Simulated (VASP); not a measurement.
Level of theory: optB86b-vdW, VASP's PBE PAW potentials (set 64) (plane waves; VASP).

Input for VASP

File POSCAR:
```
WC
1
    1.4580645443    -2.5254419469    -0.0000000000
    1.4580645443     2.5254419469     0.0000000000
   -0.0000000000    -0.0000000000     2.8444465401
W C
1 1
Direct
  0.0000000000   0.0000000000   0.0000000000
  0.3333330000   0.6666670000   0.5000000000
```

KPOINTS:
```
k-points along high-symmetry lines
10
Line-mode
Reciprocal
  0.000000   0.000000   0.000000 ! GAMMA
  0.500000  -0.000000   0.000000 ! M

  0.500000  -0.000000   0.000000 ! M
  0.333333   0.333333   0.000000 ! K

  0.333333   0.333333   0.000000 ! K
  0.000000   0.000000   0.000000 ! GAMMA

  0.000000   0.000000   0.000000 ! GAMMA
  0.000000   0.000000   0.500000 ! A

  0.000000   0.000000   0.500000 ! A
  0.500000  -0.000000   0.500000 ! L

  0.500000  -0.000000   0.500000 ! L
  0.333333   0.333333   0.500000 ! H

  0.333333   0.333333   0.500000 ! H
  0.000000   0.000000   0.500000 ! A

  0.500000  -0.000000   0.500000 ! L
  0.500000  -0.000000   0.000000 ! M

  0.333333   0.333333   0.500000 ! H
  0.333333   0.333333   0.000000 ! K
```

**INCAR**
```
SYSTEM = WC
PREC = Accurate
ENCUT = 520
EDIFF = 1E-7
NELM = 100
ALGO = Normal
LREAL = .FALSE.
LASPH = .TRUE.
ISMEAR = 0
SIGMA = 0.05
GGA = MK
PARAM1 = 0.1234
PARAM2 = 1.0
LUSE_VDW = .TRUE.
AGGAC = 0.0
LMAXMIX = 6
LWAVE = .FALSE.
LCHARG = .FALSE.
LORBIT = 11
ICHARG = 11
```

POTCAR, in this order: W_sv C (PBE.64 set). Program: vasp_std. Read from the step before: CHGCAR.

Output of the run:

### OSZICAR
```
       N       E                     dE             d eps       ncg     rms          rms(c)
DAV:   1     0.115825005134E+03    0.11583E+03   -0.99190E+03  2340   0.156E+03
DAV:   2    -0.141137151986E+02   -0.12994E+03   -0.12648E+03  2695   0.380E+02
DAV:   3    -0.176900290914E+02   -0.35763E+01   -0.35037E+01  2854   0.581E+01
DAV:   4    -0.177270229263E+02   -0.36994E-01   -0.36944E-01  2595   0.603E+00
DAV:   5    -0.177273419946E+02   -0.31907E-03   -0.31906E-03  2725   0.593E-01
DAV:   6    -0.177273474223E+02   -0.54277E-05   -0.54280E-05  2618   0.774E-02
DAV:   7    -0.177273475525E+02   -0.13020E-06   -0.13004E-06  2847   0.112E-02
DAV:   8    -0.177273475562E+02   -0.37317E-08   -0.31751E-08  1713   0.179E-03
   1 F= -.17727348E+02 E0= -.17726481E+02  d E =-.173296E-02
```

File OUTCAR:
```
 val. band max:       11.1120727798   @ k =   0.0000   0.0000   0.1667

 cond. band min:      11.1330105348   @ k =   0.5000   0.0000   0.5000



 k-point     1 :       0.0000    0.0000    0.0000
  band No.  band energies     occupation
      1     -63.1925      2.00000
      2     -27.1642      2.00000
      3     -27.0680      2.00000
      4     -27.0680      2.00000
      5      -3.4653      2.00000
      6       6.6088      2.00000
      7       7.5623      2.00000
      8       7.5623      2.00000
      9      10.9615      2.00000
     10      14.0247      0.00000
     11      14.0247      0.00000
     12      16.4126      0.00000
     13      16.4126      0.00000

 k-point     2 :       0.0556    0.0000    0.0000
  band No.  band energies     occupation
      1     -63.1908      2.00000
      2     -27.1610      2.00000
      3     -27.0929      2.00000
      4     -27.0737      2.00000
      5      -3.3848      2.00000
      6       6.6404      2.00000
      7       7.4422      2.00000
      8       7.6375      2.00000
      9      10.7054      2.00000
     10      13.9958      0.00000
     11      14.3079      0.00000
     12      16.2408      0.00000
     13      16.3550      0.00000

 k-point     3 :       0.1111    0.0000    0.0000
  band No.  band energies     occupation
      1     -63.1860      2.00000
      2     -27.1642      2.00000
      3     -27.1519      2.00000
      4     -27.0899      2.00000
      5      -3.1496      2.00000
      6       6.6162      2.00000
      7       7.2420      2.00000
      8       7.8575      2.00000
      9      10.1328      2.00000
     10      13.9136      0.00000
     11      14.9521      0.00000
     12      15.7985      0.00000
     13      16.1977      0.00000

 k-point     4 :       0.1667    0.0000    0.0000
  band No.  band energies     occupation
      1     -63.1786      2.00000
      2     -27.2719      2.00000
      3     -27.1378      2.00000
      4     -27.1146      2.00000
...
```

The density is held fixed in this step, so its total energy and stress have no physical meaning. Unless said otherwise, spin-orbit coupling is left out, though it shifts the bands of the heavy elements here.

The compound is WC in the wc structure. It was relaxed first. It is a metal: the "val. band max" and "cond. band min" printed above are only the sampled levels next to the Fermi level, and the small difference between them is no band gap.
